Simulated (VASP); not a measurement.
Method: PBEsol GGA, VASP's PBE PAW potentials (set 64) (plane waves; VASP 6.6.1).

Input for VASP

INCAR:
```
LMAXMIX=6   ! l cut-off of mixed one-centre charges
ALGO=Normal   ! blocked Davidson
ISMEAR=1   ! Methfessel-Paxton
PSTRESS=100   ! kbar
NSW=40   ! most ionic steps
LASPH=.True.   ! aspherical one-centre terms
ISIF=3   ! ions, shape and volume
GGA=PS   ! PBEsol
PREC=Accurate
SIGMA=0.1
ENCUT=500
EDIFFG=-0.02
IBRION=2   ! conjugate gradients
LWAVE=.False.
LCHARG=.False.
SYSTEM=HgS
LREAL=.False.
NELM=100
EDIFF=1E-6   ! SCF stop (eV)
```

### KPOINTS
```
kpoints
0
G
  11 11 11
```

**POSCAR**
```
HgS
1
    0.0000000000     2.8763842328     2.8763842328
    2.8763842328     0.0000000000     2.8763842328
    2.8763842328     2.8763842328     0.0000000000
Hg S
1 1
Direct
  0.0000000000   0.0000000000   0.0000000000
  0.2500000000   0.2500000000   0.2500000000
```

POTCAR, in this order: Hg S (PBE.64 set). Program: vasp_std.

The run wrote:

### OUTCAR
```
 ion  position               nearest neighbor table
   1  0.000  0.000  0.000-   2 2.49   2 2.49   2 2.49   2 2.49
   2  0.250  0.250  0.250-   1 2.49   1 2.49   1 2.49   1 2.49
  LATTYP: Found a face centered cubic cell.
 ALAT       =     5.7527684656
 Subroutine PRICEL returns:
 Original cell was already a primitive cell.
 Subroutine GETGRP returns: Found 24 space group operations
The static configuration has the point symmetry T_d .
The dynamic configuration has the point symmetry T_d .
 Subroutine INISYM returns: Found 24 space group operations
 Subroutine IBZKPT returns following result:
 Found     56 irreducible k-points:

 Following reciprocal coordinates:
            Coordinates               Weight
  0.000000  0.000000  0.000000      1.000000
  0.090909  0.000000  0.000000      8.000000
  0.181818  0.000000  0.000000      8.000000
  0.272727  0.000000  0.000000      8.000000
  0.363636  0.000000  0.000000      8.000000
  0.454545  0.000000  0.000000      8.000000
  0.090909  0.090909  0.000000      6.000000
  0.181818  0.090909  0.000000     24.000000
  0.272727  0.090909  0.000000     24.000000
  0.363636  0.090909  0.000000     24.000000
  0.454545  0.090909  0.000000     24.000000
 -0.454545  0.090909  0.000000     24.000000
 -0.363636  0.090909  0.000000     24.000000
 -0.272727  0.090909  0.000000     24.000000
 -0.181818  0.090909  0.000000     24.000000
 -0.090909  0.090909  0.000000     12.000000
  0.181818  0.181818  0.000000      6.000000
  0.272727  0.181818  0.000000     24.000000
  0.363636  0.181818  0.000000     24.000000
  0.454545  0.181818  0.000000     24.000000
 -0.454545  0.181818  0.000000     24.000000
 -0.363636  0.181818  0.000000     24.000000
 -0.272727  0.181818  0.000000     24.000000
 -0.181818  0.181818  0.000000     12.000000
  0.272727  0.272727  0.000000      6.000000
  0.363636  0.272727  0.000000     24.000000
  0.454545  0.272727  0.000000     24.000000
 -0.454545  0.272727  0.000000     24.000000
 -0.363636  0.272727  0.000000     24.000000
 -0.272727  0.272727  0.000000     12.000000
  0.363636  0.363636  0.000000      6.000000
  0.454545  0.363636  0.000000     24.000000
 -0.454545  0.363636  0.000000     24.000000
 -0.363636  0.363636  0.000000     12.000000
  0.454545  0.454545  0.000000      6.000000
 -0.454545  0.454545  0.000000     12.000000
  0.272727  0.181818  0.090909     24.000000
  0.363636  0.181818  0.090909     48.000000
  0.454545  0.181818  0.090909     48.000000
 -0.454545  0.181818  0.090909     48.000000
   k-points           NKPTS =     56   k-points in BZ     NKDIM =     56   number of bands    NBANDS=     13
   number of dos      NEDOS =    301   number of ions     NIONS =      2
   total plane-waves  NPLWV =  27000
   dimension x,y,z NGX =    30 NGY =   30 NGZ =   30
   dimension x,y,z NGXF=    60 NGYF=   60 NGZF=   60
   ions per type =               1   1
   PREC   = accura    normal or accurate (medium, high low for compatibility)
   ISTART =      0    job   : 0-new  1-cont  2-samecut
   ICHARG =      2    charge: 1-file 2-atom 10-const
   ISPIN  =      1    spin polarized calculation?
   LNONCOLLINEAR =      F non collinear calculations
   LSORBIT =      F    spin-orbit coupling
   INIWAV =      1    electr: 0-lowe 1-rand  2-diag
   ENCUT  =  500.0 eV  36.75 Ry    6.06 a.u.   7.42  7.42  7.42*2*pi/ulx,y,z
   NELM   =    100;   NELMIN=  2; NELMDL= -5     # of ELM steps
   EDIFF  = 0.1E-05   stopping-criterion for ELM
   LREAL  =      F    real-space projection
   NLSPLINE    = F    spline interpolate recip. space projectors
   LMAXMIX     =    6 max onsite mixed and CHGCAR
...
```

**OSZICAR**
```
       N       E                     dE             d eps       ncg     rms          rms(c)
DAV:   1     0.113904688720E+03    0.11390E+03   -0.87682E+03  1472   0.122E+03
DAV:   2    -0.966726524292E+00   -0.11487E+03   -0.10885E+03  1651   0.290E+02
DAV:   3    -0.561402861320E+01   -0.46473E+01   -0.46298E+01  1771   0.595E+01
DAV:   4    -0.564957280737E+01   -0.35544E-01   -0.35538E-01  1626   0.544E+00
DAV:   5    -0.565007951695E+01   -0.50671E-03   -0.50671E-03  1776   0.644E-01    0.124E+01
DAV:   6    -0.524438761618E+01    0.40569E+00   -0.87179E-01  2189   0.152E+01    0.911E+00
DAV:   7    -0.523111052475E+01    0.13277E-01   -0.18495E-01  1506   0.375E+00    0.358E+00
DAV:   8    -0.522745627142E+01    0.36543E-02   -0.24773E-02  1601   0.238E+00    0.277E-01
DAV:   9    -0.522709238316E+01    0.36389E-03   -0.24128E-03  1711   0.859E-01    0.754E-02
DAV:  10    -0.522710977695E+01   -0.17394E-04   -0.17444E-04  1566   0.134E-01    0.557E-02
DAV:  11    -0.522711295350E+01   -0.31765E-05   -0.12104E-05  1734   0.415E-02    0.290E-02
DAV:  12    -0.522711626616E+01   -0.33127E-05   -0.65464E-06  1486   0.302E-02    0.652E-03
DAV:  13    -0.522711644119E+01   -0.17503E-06   -0.48093E-07   963   0.578E-03
   1 F= -.22564074E+01 E0= -.22564569E+01  d E =-.225641E+01
       N       E                     dE             d eps       ncg     rms          rms(c)
DAV:   1    -0.696161872397E+01   -0.17345E+01   -0.38649E+01  1536   0.840E+01    0.994E+00
DAV:   2    -0.506580886499E+01    0.18958E+01   -0.48998E+00  1556   0.362E+01    0.348E+00
DAV:   3    -0.491908123147E+01    0.14673E+00   -0.51500E-01  1606   0.736E+00    0.292E+00
DAV:   4    -0.490918397972E+01    0.98973E-02   -0.24834E-02  1581   0.177E+00    0.131E+00
DAV:   5    -0.490694851950E+01    0.22355E-02   -0.25496E-03  1766   0.853E-01    0.633E-01
DAV:   6    -0.490690111623E+01    0.47403E-04   -0.14267E-03  1561   0.393E-01    0.612E-02
DAV:   7    -0.490691203887E+01   -0.10923E-04   -0.89246E-05  1806   0.138E-01    0.361E-02
DAV:   8    -0.490691124715E+01    0.79172E-06   -0.99048E-06  1506   0.366E-02
   2 F= -.22461590E+01 E0= -.22462156E+01  d E =0.102484E-01
       N       E                     dE             d eps       ncg     rms          rms(c)
DAV:   1    -0.562894882851E+01   -0.72204E+00   -0.10503E+01  1476   0.452E+01    0.617E+00
DAV:   2    -0.517608456967E+01    0.45286E+00   -0.10178E+00  1571   0.169E+01    0.291E+00
DAV:   3    -0.512384904656E+01    0.52236E-01   -0.12707E-01  1586   0.448E+00    0.260E+00
DAV:   4    -0.511652176125E+01    0.73273E-02   -0.11807E-02  1536   0.978E-01    0.490E-01
DAV:   5    -0.511565195513E+01    0.86981E-03   -0.22863E-03  1781   0.856E-01    0.876E-02
DAV:   6    -0.511568867508E+01   -0.36720E-04   -0.38312E-04  1511   0.189E-01    0.582E-02
DAV:   7    -0.511569571949E+01   -0.70444E-05   -0.11616E-05  1736   0.341E-02    0.386E-02
DAV:   8    -0.511569501188E+01    0.70760E-06   -0.28860E-06  1478   0.307E-02
   3 F= -.22969984E+01 E0= -.22970516E+01  d E =-.405910E-01
```

File OUTCAR:
```
------------------------ aborting loop because EDIFF is reached ----------------------------------------
  FORCE on cell =-STRESS in cart. coord.  units (eV):
  Direction    XX          YY          ZZ          XY          YZ          ZX
  --------------------------------------------------------------------------------------
  Total        2.7960543      2.7960543      2.7960543      0.0000000      0.0000000      0.0000000
  in kB       99.1967084     99.1967084     99.1967084      0.0000000      0.0000000      0.0000000
  external PRESSURE =      -0.8032916 kB  Pullay stress =     100.0000000 kB
  volume of cell :       45.16
      direct lattice vectors                 reciprocal lattice vectors
     0.000000000  2.826460844  2.826460844    -0.176899673  0.176899673  0.176899673
     2.826460844  0.000000000  2.826460844     0.176899673 -0.176899673  0.176899673
     2.826460844  2.826460844 -0.000000000     0.176899673  0.176899673 -0.176899673
  FREE ENERGIE OF THE ION-ELECTRON SYSTEM (eV)
  ---------------------------------------------------
  free  energy   TOTEN  =        -5.1156950119 eV

  energy  without entropy=       -5.1158545210  energy(sigma->0) =       -5.11574818
  enthalpy is  TOTEN    =        -2.2969984003 eV   P V=        2.8186966116

 reached required accuracy - stopping structural energy minimisation
```
(Selected blocks of OUTCAR.)

**CONTCAR**
```
HgS
   1.00000000000000
     0.0000000000000000    2.8264608438862928    2.8264608438862928
     2.8264608438862928    0.0000000000000000    2.8264608438862928
     2.8264608438862928    2.8264608438862928   -0.0000000000000000
  Hg              S
     1     1
Direct
     0.0000000000000000    0.0000000000000000    0.0000000000000000
     0.2500000000000000    0.2500000000000000    0.2500000000000000
```

Energy and stress use the plane-wave basis of the starting cell.

The structure was generated: HgS was put into the zinc blende type (F-43m), which need not be its known phase. This run relaxes it under an external pressure of 10 GPa. Symmetry was kept, so distortions that lower it aren't found.
